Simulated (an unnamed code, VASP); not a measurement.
# InGaAs2: VASP beside the unnamed code, part 2 of 2

Wanted: the spread between two codes on one cell, functional and k mesh. The cell is generated by rule, not measured, and may not be a known phase. The cell is taken from a series of runs on this material, whose earlier steps may have relaxed, scaled, displaced or heated it; both programs get it as it stands.

VASP 6.6.1 and the unnamed code.

So far: Starting point; the unnamed code: relaxation of cell and atoms, LDA.

### 3. VASP: relaxation of cell and atoms, LDA

Level of this step: LDA; plane waves and PAW (In_d, As, Ga_d); invented cell (VASP).

The same cell, functional (in two slightly different forms), mesh and smearing now go to VASP, with its own data sets.

Lines of VASP's logs that name or quote its potential files are left out.

File INCAR:

```
SYSTEM = InGaAs2
PREC = Accurate
ENCUT = 500
EDIFF = 1E-07
NELM = 120
ISMEAR = 0
SIGMA = 0.02
LREAL = .FALSE.
ALGO = Normal
GGA = PW92
NBANDS = 111
LORBIT = 11
LWAVE = .FALSE.
LCHARG = .FALSE.
ISIF = 3
IBRION = 2
NSW = 80
EDIFFG = -0.005
LASPH = .TRUE.
GGA_COMPAT = .FALSE.
NELMIN = 4
KPAR = 4
```

File POSCAR:

```
InGaAs2
1.0
    4.1038730000      0.0000000000      0.0000000000
    0.0000000000      4.1038730000      0.0000000000
    0.0000000000      0.0000000000     29.2225230000
In As Ga
5 10 5
Direct
    0.0000000000      0.0000000000      0.9854335644
    0.5000000000      0.5000000000      0.0926765290
    0.0000000000      0.0000000000      0.2000000137
    0.5000000000      0.5000000000      0.3073234984
    0.0000000000      0.0000000000      0.4145664630
    0.5000000000      0.0000000000      0.0390367389
    0.0000000000      0.5000000000      0.1463376554
    0.5000000000      0.0000000000      0.2536623720
    0.0000000000      0.5000000000      0.3609632885
    0.5000000000      0.0000000000      0.4685709547
    0.0000000000      0.5000000000      0.5609541140
    0.5000000000      0.0000000000      0.6536647606
    0.0000000000      0.5000000000      0.7463352668
    0.5000000000      0.0000000000      0.8390459134
    0.0000000000      0.5000000000      0.9314290727
    0.5000000000      0.5000000000      0.5145411469
    0.0000000000      0.0000000000      0.6073071104
    0.5000000000      0.5000000000      0.7000000137
    0.0000000000      0.0000000000      0.7926929170
    0.5000000000      0.5000000000      0.8854588805
```

File KPOINTS:

```
Automatic mesh
0
Gamma
8 8 1
0 0 0
```

The projector-augmented-wave data sets are In_d, As and Ga_d (LDA family, release 64).

Launch:

```
$ mpirun -np 4 vasp_std
```

Numbers of over 12 decimals in the logs are rounded to 6 here.

Output:

```text
[banner, memory and clock lines left out]
running    4 mpi-ranks, on    1 nodes
 distrk:  each k-point on    1 cores,    4 groups
 distr:  one band on    1 cores,    1 groups

 POSCAR found type information on POSCAR InAsGa
 POSCAR found :  3 types and      20 ions
|                                                                             |
|               ----> ADVICE to this user running VASP <----                  |
|                                                                             |
|     You have a (more or less) 'large supercell' and for larger cells it     |
|     might be more efficient to use real-space projection operators.         |
|     Therefore, try LREAL= Auto in the INCAR file.                           |
|     Mind: For very accurate calculation, you might also keep the            |
|     reciprocal projection scheme (i.e. LREAL=.FALSE.).                      |
|                                                                             |

|                                                                             |
|               ----> ADVICE to this user running VASP <----                  |
|                                                                             |
|     You enforced a specific xc type in the INCAR file but a different       |
|     [... a line on the potential file left out ...]
|     I HOPE YOU KNOW WHAT YOU ARE DOING!                                     |
|                                                                             |

 LDA part: xc-table for (Slater(with rela. corr.)+PW92), standard interpolation
 POSCAR, INCAR and KPOINTS ok, starting setup
 FFT: planning ... GRIDC
 FFT: planning ... GRID_SOFT
 FFT: planning ... GRID
 WAVECAR not read
 entering main loop
       N       E                     dE             d eps       ncg     rms          rms(c)
DAV:   1     0.199181055482E+04    0.19918E+04   -0.72617E+04  3501   0.202E+03
DAV:   2     0.356328340710E+03   -0.16355E+04   -0.15753E+04  3362   0.599E+02
DAV:   3    -0.493887159040E+02   -0.40572E+03   -0.38313E+03  3837   0.243E+02
DAV:   4    -0.933532972257E+02   -0.43965E+02   -0.43130E+02  4068   0.752E+01
DAV:   5    -0.955961549488E+02   -0.22429E+01   -0.22236E+01  4652   0.184E+01    0.154E+01
DAV:   6    -0.932934633548E+02    0.23027E+01   -0.40013E+00  4501   0.138E+01    0.716E+00
DAV:   7    -0.929192250819E+02    0.37424E+00   -0.22197E+00  4828   0.446E+00    0.188E+00
DAV:   8    -0.928915047569E+02    0.27720E-01   -0.36682E-01  4414   0.390E+00    0.110E+00
DAV:   9    -0.928915538658E+02   -0.49109E-04   -0.29310E-02  4388   0.819E-01    0.821E-01
DAV:  10    -0.928865361887E+02    0.50177E-02   -0.11043E-02  4726   0.784E-01    0.398E-01
DAV:  11    -0.928860812704E+02    0.45492E-03   -0.53354E-03  4846   0.436E-01    0.830E-02
DAV:  12    -0.928861478237E+02   -0.66553E-04   -0.77856E-04  3926   0.186E-01    0.912E-02
DAV:  13    -0.928861611658E+02   -0.13342E-04   -0.16231E-04  5597   0.581E-02    0.786E-02
DAV:  14    -0.928861617857E+02   -0.61989E-06   -0.16030E-05  4598   0.429E-02    0.425E-02
DAV:  15    -0.928861604101E+02    0.13756E-05   -0.14140E-05  4716   0.255E-02    0.109E-02
DAV:  16    -0.928861600407E+02    0.36940E-06   -0.29579E-06  4300   0.164E-02    0.437E-03
DAV:  17    -0.928861600787E+02   -0.37999E-07   -0.91265E-07  3020   0.411E-03
   1 F= -.92886160E+02 E0= -.92885982E+02  d E =-.928862E+02
 curvature:   0.00 expect dE= 0.000E+00 dE for cont linesearch  0.000E+00
 trial: gam= 0.00000 g(F)=  0.991E-06 g(S)=  0.230E-02 ort = 0.000E+00 (trialstep = 0.100E+01)
 search vector abs. value=  0.230E-02
 bond charge predicted
       N       E                     dE             d eps       ncg     rms          rms(c)
DAV:   1    -0.929126865194E+02   -0.26526E-01   -0.54235E-01  4652   0.574E+00    0.964E-01
DAV:   2    -0.928918499333E+02    0.20837E-01   -0.51966E-02  4685   0.201E+00    0.402E-01
DAV:   3    -0.928872707080E+02    0.45792E-02   -0.11419E-02  4740   0.842E-01    0.131E-01
DAV:   4    -0.928871281755E+02    0.14253E-03   -0.96782E-04  3585   0.164E-01    0.111E-01
DAV:   5    -0.928869924609E+02    0.13571E-03   -0.88450E-05  4588   0.668E-02    0.724E-02
DAV:   6    -0.928869251786E+02    0.67282E-04   -0.31705E-05  4233   0.588E-02    0.225E-02
DAV:   7    -0.928869244240E+02    0.75455E-06   -0.13038E-05  4237   0.346E-02    0.139E-02
DAV:   8    -0.928869245571E+02   -0.13306E-06   -0.30916E-06  3783   0.165E-02    0.688E-03
DAV:   9    -0.928869246010E+02   -0.43961E-07   -0.11959E-06  4533   0.853E-03    0.152E-02
DAV:  10    -0.928869244917E+02    0.10928E-06   -0.59104E-07  2853   0.772E-03    0.362E-03
DAV:  11    -0.928869245021E+02   -0.10379E-07   -0.11751E-07  2436   0.161E-03
   2 F= -.92886925E+02 E0= -.92886747E+02  d E =-.764423E-03
 trial-energy change:   -0.000764  1 .order   -0.000670   -0.002301    0.000960
 step:   0.7390(harm=  0.7055)  dis= 0.00011  next Energy=   -92.887048 (dE=-0.888E-03)
 bond charge predicted
       N       E                     dE             d eps       ncg     rms          rms(c)
DAV:   1    -0.928888150207E+02   -0.18905E-02   -0.36800E-02  4652   0.149E+00    0.253E-01
DAV:   2    -0.928873872796E+02    0.14277E-02   -0.35830E-03  4678   0.533E-01    0.105E-01
DAV:   3    -0.928870771685E+02    0.31011E-03   -0.76788E-04  4740   0.218E-01    0.345E-02
DAV:   4    -0.928870675972E+02    0.95713E-05   -0.66495E-05  3591   0.427E-02    0.294E-02
DAV:   5    -0.928870585616E+02    0.90356E-05   -0.57235E-06  4612   0.175E-02    0.196E-02
DAV:   6    -0.928870535538E+02    0.50078E-05   -0.23420E-06  4089   0.146E-02    0.693E-03
DAV:   7    -0.928870534884E+02    0.65345E-07   -0.96039E-07  3444   0.870E-03
   3 F= -.92887053E+02 E0= -.92886876E+02  d E =-.893410E-03
 curvature:  -0.35 expect dE=-0.189E-05 dE for cont linesearch -0.964E-06
 trial: gam= 0.00000 g(F)=  0.250E-05 g(S)=  0.292E-05 ort =-0.798E-04 (trialstep = 0.948E+00)
 search vector abs. value=  0.542E-05
 reached required accuracy - stopping structural energy minimisation
```

OUTCAR, selected parts (step 3):

```text
ion  position               nearest neighbor table
   1  0.000  0.000  0.985-   6 2.58   6 2.58  15 2.59  15 2.59
   2  0.500  0.500  0.093-   6 2.58   6 2.58   7 2.58   7 2.58
   3  0.000  0.000  0.200-   7 2.58   7 2.58   8 2.58   8 2.58
   4  0.500  0.500  0.307-   9 2.58   9 2.58   8 2.58   8 2.58
   5  0.000  0.000  0.415-   9 2.58   9 2.58  10 2.59  10 2.59
   6  0.500  0.000  0.039-   1 2.58   1 2.58   2 2.58   2 2.58
   7  0.000  0.500  0.146-   2 2.58   2 2.58   3 2.58   3 2.58
   8  0.500  0.000  0.254-   4 2.58   4 2.58   3 2.58   3 2.58
   9  0.000  0.500  0.361-   5 2.58   5 2.58   4 2.58   4 2.58
  10  0.500  0.000  0.469-  16 2.45  16 2.45   5 2.59   5 2.59
  11  0.000  0.500  0.561-  17 2.46  17 2.46  16 2.46  16 2.46
  12  0.500  0.000  0.654-  18 2.46  18 2.46  17 2.46  17 2.46
  13  0.000  0.500  0.746-  18 2.46  18 2.46  19 2.46  19 2.46
  14  0.500  0.000  0.839-  19 2.46  19 2.46  20 2.46  20 2.46
  15  0.000  0.500  0.931-  20 2.45  20 2.45   1 2.59   1 2.59
  16  0.500  0.500  0.515-  10 2.45  10 2.45  11 2.46  11 2.46
  17  0.000  0.000  0.607-  11 2.46  11 2.46  12 2.46  12 2.46
  18  0.500  0.500  0.700-  12 2.46  12 2.46  13 2.46  13 2.46
  19  0.000  0.000  0.793-  14 2.46  14 2.46  13 2.46  13 2.46
  20  0.500  0.500  0.885-  15 2.45  15 2.45  14 2.46  14 2.46

  LATTYP: Found a simple tetragonal cell.
 ALAT       =     4.1038730000
 C/A-ratio  =     7.1207181606

 Subroutine GETGRP returns: Found  8 space group operations
 (whereof  4 operations were pure point group operations)

The static configuration has the point symmetry C_2v.
 The point group associated with its full space group is D_2d.

 Found     15 irreducible k-points:

   k-points           NKPTS =     15   k-points in BZ     NKDIM =     15   number of bands    NBANDS=    111

   dimension x,y,z NGX =    30 NGY =   30 NGZ =  216
   dimension x,y,z NGXF=    60 NGYF=   60 NGZF=  432

   ENCUT  =  500.0 eV  36.75 Ry    6.06 a.u.   7.48  7.48 53.28*2*pi/ulx,y,z

   NELECT =     180.0000    total number of electrons

 k-points in reciprocal lattice and weights: Automatic mesh
   0.00000000  0.00000000  0.00000000       0.016
   0.12500000  0.00000000  0.00000000       0.062
   0.25000000  0.00000000  0.00000000       0.062
   0.37500000  0.00000000  0.00000000       0.062
   0.50000000  0.00000000  0.00000000       0.031
   0.12500000  0.12500000  0.00000000       0.062
   0.25000000  0.12500000  0.00000000       0.125
   0.37500000  0.12500000  0.00000000       0.125
   0.50000000  0.12500000  0.00000000       0.062
[...]
0.50000000  0.37500000  0.00000000       0.062
   0.50000000  0.50000000  0.00000000       0.016

 average (electrostatic) potential at core
       1 -96.2002       2 -96.2129       3 -96.2146       4 -96.2129       5 -96.2002
       6 -53.1791       7 -53.1813       8 -53.1813       9 -53.1790      10 -53.2680
      11 -53.3576      12 -53.3565      13 -53.3565      14 -53.3577      15 -53.2680
      16 -67.1076      17 -67.0864      18 -67.0865      19 -67.0864      20 -67.1076

 E-fermi :   4.3644

 k-point     1 :       0.0000    0.0000    0.0000
  band No.  band energies     occupation
    ...
     87       3.9438      2.00000
     88       4.2110      2.00000
     89       4.2527      2.00000
     90       4.3644      1.00229
     91       4.3644      1.00174
     92       5.2950      0.00000
     93       5.3024      0.00000
     94       5.6377      0.00000
     95       5.6860      0.00000
     96       5.8076      0.00000
    ...

 k-point     2 :       0.1250    0.0000    0.0000
  band No.  band energies     occupation
    ...
     86       3.7859      2.00000
     87       3.9362      2.00000
     88       3.9421      2.00000
     89       4.0686      2.00000
     90       4.3179      1.99899
     91       5.4564      0.00000
     92       5.5552      0.00000
     93       5.6556      0.00000
     94       5.7471      0.00000
     95       5.8287      0.00000
    ...

 k-point     3 :       0.2500    0.0000    0.0000
  band No.  band energies     occupation
    ...
     86       3.5605      2.00000
     87       3.5964      2.00000
     88       3.6649      2.00000
     89       3.8828      2.00000
     90       4.1690      2.00000
     91       5.5253      0.00000
     92       5.5798      0.00000
     93       5.7938      0.00000
     94       5.8863      0.00000
     95       5.9074      0.00000
    ...

  Total       -0.0182192     -0.0182192     -0.0233612      0.0000000      0.0000000      0.0000000
  in kB       -0.0591326     -0.0591326     -0.0758213      0.0000000      0.0000000      0.0000000
  external PRESSURE =      -0.0646955 kB  Pullay stress =       0.0000000 kB

  energy-cutoff  :      500.00
  volume of cell :      493.64
      direct lattice vectors                 reciprocal lattice vectors
     4.107976545  0.000000000  0.000000000     0.243428848  0.000000000  0.000000000
     0.000000000  4.107976545  0.000000000     0.000000000  0.243428848  0.000000000
     0.000000000  0.000000000 29.252171164     0.000000000  0.000000000  0.034185497

 POSITION                                       TOTAL-FORCE (eV/Angst)
 -----------------------------------------------------------------------------------
      0.00000      0.00000     28.82608         0.000000      0.000000      0.000791
      2.05399      2.05399      2.71100         0.000000      0.000000      0.000155
      0.00000      0.00000      5.85043         0.000000      0.000000      0.000000
      2.05399      2.05399      8.98987         0.000000      0.000000     -0.000155
      0.00000      0.00000     12.12696         0.000000      0.000000     -0.000791
      2.05399      0.00000      1.14192         0.000000      0.000000      0.000206
      0.00000      2.05399      4.28070         0.000000      0.000000      0.000096
      2.05399      0.00000      7.42017         0.000000      0.000000     -0.000096
      0.00000      2.05399     10.55895         0.000000      0.000000     -0.000206
      2.05399      0.00000     13.70660         0.000000      0.000000     -0.004943
      0.00000      2.05399     16.40912         0.000000      0.000000     -0.000012
      2.05399      0.00000     19.12111         0.000000      0.000000     -0.000033
      0.00000      2.05399     21.83193         0.000000      0.000000      0.000033
      2.05399      0.00000     24.54392         0.000000      0.000000      0.000012
      0.00000      2.05399     27.24644         0.000000      0.000000      0.004943
      2.05399      2.05399     15.05144         0.000000      0.000000     -0.000874
      0.00000      0.00000     17.76505         0.000000      0.000000     -0.000252
      2.05399      2.05399     20.47652         0.000000      0.000000      0.000000
      0.00000      0.00000     23.18799         0.000000      0.000000      0.000252
      2.05399      2.05399     25.90160         0.000000      0.000000      0.000874
 -----------------------------------------------------------------------------------
    total drift:                                0.000000      0.000000     -0.000105

  FREE ENERGIE OF THE ION-ELECTRON SYSTEM (eV)
  ---------------------------------------------------
  free  energy   TOTEN  =       -92.8870534884 eV

  energy  without entropy=      -92.8866977046  energy(sigma->0) =      -92.88687560

 reached required accuracy - stopping structural energy minimisation

 total charge
# of ion       s       p       d       tot
------------------------------------------
    1        0.867   0.785   9.889  11.541
    2        0.866   0.781   9.891  11.538
    3        0.866   0.781   9.891  11.538
    4        0.866   0.781   9.891  11.538
    5        0.867   0.785   9.889  11.541
    6        1.227   1.592   0.025   2.844
    7        1.227   1.591   0.025   2.843
    8        1.227   1.591   0.025   2.843
    9        1.227   1.592   0.025   2.844
   10        1.224   1.587   0.027   2.838
   11        1.222   1.579   0.030   2.831
   12        1.222   1.580   0.030   2.831
   13        1.222   1.580   0.030   2.831
   14        1.222   1.579   0.030   2.831
   15        1.224   1.587   0.027   2.838
   16        0.896   0.784   9.992  11.673
   17        0.897   0.789   9.990  11.675
   18        0.897   0.788   9.990  11.676
   19        0.897   0.789   9.990  11.675
   20        0.896   0.784   9.992  11.673
--------------------------------------------------
tot         21.059  23.703  99.680 144.442

[... 3 further parts left out ...]
```

CONTCAR:

```
InGaAs2
   1.00000000000000
     4.1079765452390822    0.0000000000000000    0.0000000000000000
     0.0000000000000000    4.1079765452390822    0.0000000000000000
     0.0000000000000000    0.0000000000000000   29.2521711641531112
  In              As              Ga
     5    10     5
Direct
     0.0000000000000000    0.0000000000000000    0.9854337068698648
     0.5000000000000000    0.5000000000000000    0.0926767905297791
     0.0000000000000000    0.0000000000000000    0.2000000136999986
     0.5000000000000000    0.5000000000000000    0.3073232368702253
     0.0000000000000000    0.0000000000000000    0.4145663205301325
     0.5000000000000000    0.0000000000000000    0.0390369972868851
     0.0000000000000000    0.5000000000000000    0.1463377477990297
     0.5000000000000000    0.0000000000000000    0.2536622796009746
     0.0000000000000000    0.5000000000000000    0.3609630301131194
     0.5000000000000000    0.0000000000000000    0.4685670763446320
     0.0000000000000000    0.5000000000000000    0.5609540690886293
     0.5000000000000000    0.0000000000000000    0.6536647524783866
     0.0000000000000000    0.5000000000000000    0.7463352749216178
     0.5000000000000000    0.0000000000000000    0.8390459583113680
     0.0000000000000000    0.5000000000000000    0.9314329510553654
     0.5000000000000000    0.5000000000000000    0.5145408725927636
     0.0000000000000000    0.0000000000000000    0.6073069955650420
     0.5000000000000000    0.5000000000000000    0.7000000136999986
     0.0000000000000000    0.0000000000000000    0.7926930318349553
     0.5000000000000000    0.5000000000000000    0.8854591548072408
```

The run keeps the 8 symmetry operations of its start, so it cannot find a distortion of lower symmetry.

### 4. Side by side

Known differences besides the potentials themselves: the data sets hold 280 valence electrons in the unnamed code (on its PAW soft_1 files) and 180 in VASP; the cutoff is 420 eV in the unnamed code and 500 eV in VASP; VASP's log shows a relativistic correction to its local exchange, the unnamed code's none. Total energies have different zeros and are not compared.

Compared:

| quantity | unnamed code | VASP | difference |
| --- | --- | --- | --- |
| volume (Å³) | 492.16 | 493.64 | -0.30 % |
| edge a after relaxation, in the typed setting (Å) | 4.104 | 4.108 | -0.10 % |
| edge c after relaxation, in the typed setting (Å) | 29.223 | 29.252 | -0.10 % |

### 5. What came out

```yaml
difference_in_volume_relaxation_of_cell_and_atoms_lda: -0.30 %
```

**Reading.** The difference in volume is -0.30 % (relaxation of cell and atoms, LDA), within the 1.2 % picked in this series as the mark of a large difference, as far as the stopping tolerances let one tell. The data sets hold unlike numbers of valence electrons (280 in the unnamed code and 180 in VASP), so part of the differences may come from the potentials. How closely two codes agree says nothing of how well the functional describes the real material.

[Lines on the potential files, build, host, timing and source positions are cut from VASP's logs without a mark.]

[Logs are printed without paths, hosts, clocks, repeated set-up lines and the standing remarks that a program may print on its own settings, such as how far it seeks lower states.]

[Hosts, paths, dates, database ids (printed as entryN), source tags and the programs' standing remarks are cut or masked in the printed files.]

[VASP runs that did not converge can be left out without a line of their own.]
